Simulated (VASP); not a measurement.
# SrTlBr3 (perovskite type (invented)) (P4/mmm) in VASP: single point with LDA

Aim: the single point of SrTlBr3 (perovskite type (invented)) with LDA.

All numbers are computed with VASP 6.6.1; they aren't measurements. Logs are shortened: lines on timing, memory, paths and dates and some standing lists are left out, and cuts for length are marked.

### Step 1. The cell of the first run

It takes space group P4/mmm (No. 123, tetragonal). The conventional cell has a = 5.725 Å, b = 5.725 Å, c = 5.754 Å, α = 90.00°, β = 90.00°, γ = 90.00°. Tl (site symmetry 4/mmm) has 12 Br at 4.05 to 4.06 Å and 8 Sr at 4.97 Å within 5.3 Å. Sr (site symmetry 4/mmm) has 6 Br at 2.86 to 2.88 Å within 3.8 Å. Br (site symmetry 4/mmm) has 2 Sr at 2.88 Å within 3.8 Å. Br (site symmetry mmm) has 2 Sr at 2.86 Å within 3.8 Å.

### Step 2. Single point, LDA (strain zz of +0.005)

File INCAR:

```
SYSTEM = SrTlBr3
ALGO     = Normal         ! electronic algorithm
EDIFF    = 1E-6           ! SCF threshold, eV
ENCUT    = 520            ! plane-wave cutoff, eV
GGA      = CA             ! functional
ISIF     = 2              ! what is computed and relaxed
ISMEAR   = 0              ! smearing method
LASPH    = .True.         ! aspherical terms in the spheres
LCHARG   = .False.        ! write CHGCAR
LREAL    = .False.        ! projectors in reciprocal space
LWAVE    = .False.        ! write WAVECAR
NBANDS   = 30             ! bands
NELM     = 80             ! most SCF steps
PREC     = Accurate       ! precision mode
SIGMA    = 0.01           ! smearing width, eV
```

File KPOINTS:

```
k-points
0
Gamma
  4 4 4
  0 0 0
```

File POSCAR:

```
SrTlBr3
1.0
    5.7248863646      0.0000000000      0.0000000000
    0.0000000000      5.7248863646      0.0000000000
    0.0000000000      0.0000000000      5.7535107964
Tl Sr Br
1 1 3
Direct
    0.0000000000      0.0000000000      0.0000000000
    0.5000000000      0.5000000000      0.5000000000
    0.5000000000      0.5000000000      0.0000000000
    0.5000000000      0.0000000000      0.5000000000
    0.0000000000      0.5000000000      0.5000000000
```

Potentials or basis: VASP PAW LDA potentials, release 64 (Tl_d, Sr_sv, Br).

Run with:

```console
$ cat potpaw_LDA.64/Tl_d/POTCAR potpaw_LDA.64/Sr_sv/POTCAR potpaw_LDA.64/Br/POTCAR > POTCAR
$ mpirun -np 1 vasp_std > vasp.out
```

OUTCAR:

```text
SYSTEM = SrTlBr3
   EDIFF = 1E-6
   ENCUT = 520
   GGA = CA
   ISIF = 2
   ISMEAR = 0
   LASPH = .True.
   LREAL = .False.
   NELM = 80
   PREC = Accurate

 ion  position               nearest neighbor table
   1  0.000  0.000  0.000-
   2  0.500  0.500  0.500-   4 2.86   5 2.86   4 2.86   5 2.86   3 2.88   3 2.88
   3  0.500  0.500  0.000-   2 2.88   2 2.88
   4  0.500  0.000  0.500-   2 2.86   2 2.86
   5  0.000  0.500  0.500-   2 2.86   2 2.86

  LATTYP: Found a simple tetragonal cell.
 ALAT       =     5.7248863646
 C/A-ratio  =     1.0050000000

  Lattice vectors:

 A1 = (   5.7248863646,   0.0000000000,   0.0000000000)
 A2 = (   0.0000000000,   5.7248863646,   0.0000000000)
 A3 = (   0.0000000000,   0.0000000000,   5.7535107964)

Analysis of symmetry for initial positions (statically):
=====================================================================
 Subroutine PRICEL returns:
 Original cell was already a primitive cell.

 Routine SETGRP: Setting up the symmetry group for a
 simple tetragonal supercell.

 Subroutine GETGRP returns: Found 16 space group operations
 (whereof 16 operations were pure point group operations)
 out of a pool of 16 trial point group operations.

The static configuration has the point symmetry D_4h.

Analysis of symmetry for dynamics (positions and initial velocities):
=====================================================================
 Subroutine PRICEL returns:
 Original cell was already a primitive cell.

 Routine SETGRP: Setting up the symmetry group for a
 simple tetragonal supercell.

 Subroutine GETGRP returns: Found 16 space group operations
 (whereof 16 operations were pure point group operations)
 out of a pool of 16 trial point group operations.

The dynamic configuration has the point symmetry D_4h.

 Subroutine INISYM returns: Found 16 space group operations
 (whereof 16 operations are pure point group operations),
 and found     1 'primitive' translations

----------------------------------------------------------------------------------------

                                     Primitive cell

  volume of cell :     188.5674
[... 83 lines left out ...]
   LNONCOLLINEAR =      F non collinear calculations
   LSORBIT =      F    spin-orbit coupling
   LASPH  =      T    aspherical Exc in radial PAW
   ENCUT  =  520.0 eV  38.22 Ry    6.18 a.u.  10.64 10.64 10.70*2*pi/ulx,y,z
   NELM   =     80;   NELMIN=  2; NELMDL= -5     # of ELM steps
   EDIFF  = 0.1E-05   stopping-criterion for ELM
   LREAL  =      F    real-space projection
   EDIFFG = 0.1E-04   stopping-criterion for IOM
   NSW    =      0    number of steps for IOM
   IBRION =     -1    ionic relax: 0-MD 1-quasi-New 2-CG
   NFREE  =      0    steps in history (QN), initial steepest desc. (CG)
   ISIF   =      2    stress and relaxation
   ISYM   =      2    0-nonsym 1-usesym 2-fastsym
   POTIM  = 0.5000    time-step for ionic-motion
   TEBEG  =    0.0;   TEEND  =   0.0 temperature during run
   PSTRESS=    0.0 pullay stress
   NELECT =      44.0000    total number of electrons
   NUPDOWN=      -1.0000    fix difference up-down
   EMIN   =  10.00;   EMAX   =-10.00  energy-range for DOS
   EFERMI =   0.00;   METHOD = LEGACY
   ISMEAR =     0;   SIGMA  =   0.01  broadening in eV -4-tet -1-fermi 0-gaus
   EFERMI_NEDOS =   21; number of points for ismear=-14 and -15
   IALGO  =     38    algorithm
   IMIX   =      4    mixing-type and parameters
     AMIX     =   0.40;   BMIX     =  1.00
     AMIX_MAG =   1.60;   BMIX_MAG =  1.00
  volume/ion in A,a.u.               =      37.71       254.50
  Fermi-wavevector in a.u.,A,eV,Ry     =   1.007868  1.904594 13.820759  1.015797
  Thomas-Fermi vector in A             =   2.140699
   LORBIT       =      0    0 simple, 1 ext, 2 COOP (PROOUT), +10 PAW based schemes
   GGA     = CA    functional components
   LHFCALC =     F    Hartree Fock is set to
   AEXX    =    0.0000 exact exchange contribution
   IVDW    =     0    specifies the selected vdW correction
   LEPSILON=     F    determine dielectric tensor
   LRPA    =     F    only Hartree local field effects (RPA)
 non-spin polarized calculation
 Gauss-broadening in eV      SIGMA  =   0.01
  energy-cutoff  :      520.00
  volume of cell :      188.57
 maximum number of plane-waves:      5101
 NGX is ok and might be reduce to    48
   NGX = 21   NGY = 21   NGZ = 21

 number of electron      44.0000003 magnetization

 Free energy of the ion-electron system (eV)
  ---------------------------------------------------
  ext. energy  EPLUGINS =         0.00000000
  ---------------------------------------------------
  free energy    TOTEN  =       -18.19855803 eV

  energy without entropy =      -18.19855803  energy(sigma->0) =      -18.19855803

 E-fermi :  -0.3772     XC(G=0):  -8.2009

 val. band max:       -0.4454914788   @ k =   0.5000   0.5000   0.5000
 cond. band min:       2.5041784569   @ k =   0.5000   0.0000   0.0000
 fundamental gap:      2.9496699356
 Fermi energy:        -0.3771966785

 k-point     1 :       0.0000    0.0000    0.0000
  band No.  band energies     occupation
      1     -32.8715      2.00000
      2     -15.1782      2.00000
      3     -15.1782      2.00000
      4     -15.1699      2.00000
      5     -13.4567      2.00000
      6     -13.1971      2.00000
[... 583 lines left out ...]
     29       7.3884      0.00000
     30       7.4017      0.00000

------------------------ aborting loop because EDIFF is reached ----------------------------------------

  FORCE on cell =-STRESS in cart. coord.  units (eV):
  Direction    XX          YY          ZZ          XY          YZ          ZX
  --------------------------------------------------------------------------------------
  -------------------------------------------------------------------------------------
  Total        0.1012698      0.1012698     -0.2193527      0.0000000      0.0000000     -0.0000000
  in kB        0.8604461      0.8604461     -1.8637463      0.0000000      0.0000000     -0.0000000
  external PRESSURE =      -0.0476180 kB  Pullay stress =       0.0000000 kB

 VOLUME and BASIS-vectors are now :
 -----------------------------------------------------------------------------
  energy-cutoff  :      520.00
  volume of cell :      188.57
      direct lattice vectors                 reciprocal lattice vectors
     5.724886365  0.000000000  0.000000000     0.174675956  0.000000000  0.000000000
     0.000000000  5.724886365  0.000000000     0.000000000  0.174675956  0.000000000
     0.000000000  0.000000000  5.753510796     0.000000000  0.000000000  0.173806922

 POSITION                                       TOTAL-FORCE (eV/Angst)
 -----------------------------------------------------------------------------------
      0.00000      0.00000      0.00000         0.000000      0.000000      0.000000
      2.86244      2.86244      2.87676         0.000000      0.000000      0.000000
      2.86244      2.86244      0.00000         0.000000      0.000000      0.000000
      2.86244      0.00000      2.87676         0.000000      0.000000      0.000000
      0.00000      2.86244      2.87676         0.000000      0.000000      0.000000
 -----------------------------------------------------------------------------------
    total drift:                                0.000000     -0.000000     -0.000000

  FREE ENERGIE OF THE ION-ELECTRON SYSTEM (eV)
  ---------------------------------------------------
  free  energy   TOTEN  =       -18.1985580265 eV

  energy  without entropy=      -18.1985580265  energy(sigma->0) =      -18.19855803
```

OSZICAR:

```text
N       E                     dE             d eps       ncg     rms          rms(c)
DAV:   1     0.284894891335E+03    0.28489E+03   -0.19982E+04  1096   0.125E+03
DAV:   2     0.420743984630E+01   -0.28069E+03   -0.27140E+03  1372   0.264E+02
DAV:   3    -0.186553517464E+02   -0.22863E+02   -0.22765E+02  1534   0.677E+01
DAV:   4    -0.192952488265E+02   -0.63990E+00   -0.63819E+00  1612   0.101E+01
DAV:   5    -0.193149740052E+02   -0.19725E-01   -0.19724E-01  1452   0.113E+00    0.240E+01
DAV:   6    -0.185292348232E+02    0.78574E+00   -0.95601E-01  1264   0.379E+00    0.143E+01
DAV:   7    -0.182172011597E+02    0.31203E+00   -0.11701E+00  1250   0.400E+00    0.117E+00
DAV:   8    -0.182022218333E+02    0.14979E-01   -0.18298E-01  1234   0.158E+00    0.338E-01
DAV:   9    -0.181992168402E+02    0.30050E-02   -0.82932E-03  1382   0.411E-01    0.217E-01
DAV:  10    -0.181985816996E+02    0.63514E-03   -0.21953E-03  1340   0.161E-01    0.472E-02
DAV:  11    -0.181985549684E+02    0.26731E-04   -0.30322E-04  1354   0.650E-02    0.216E-02
DAV:  12    -0.181985574227E+02   -0.24543E-05   -0.39097E-05  1476   0.255E-02    0.691E-03
DAV:  13    -0.181985580265E+02   -0.60380E-06   -0.33030E-06  1180   0.666E-03
   1 F= -.18198558E+02 E0= -.18198558E+02  d E =-.842900E-24
```

stdout:

```text
POSCAR found type information on POSCAR TlSrBr
 POSCAR found :  3 types and       5 ions
 scaLAPACK will be used
 LDA part: xc-table for (Slater(with rela. corr.)+CA(PZ))
 , standard interpolation
 POSCAR, INCAR and KPOINTS ok, starting setup
 FFT: planning ... GRIDC
 FFT: planning ... GRID_SOFT
 FFT: planning ... GRID
 WAVECAR not read
 entering main loop
```

Run time: 38 s. Hardware: 1 thread of Intel Xeon 6975P-C (Granite Rapids), shared host; peak memory 0.31 GiB.

What came out:

| Item | Value |
| --- | --- |
| Free energy | -18.1986 eV |
| Pressure | 0.0 GPa |
| Band gap on the k mesh | 2.95 eV, indirect (least direct gap 3.27 eV) |

Caveat: the cell differs from its parent crystal (strain zz of +0.005); spin-orbit coupling is left out, which moves the levels of the heavy elements. A k mesh can miss the band edges.
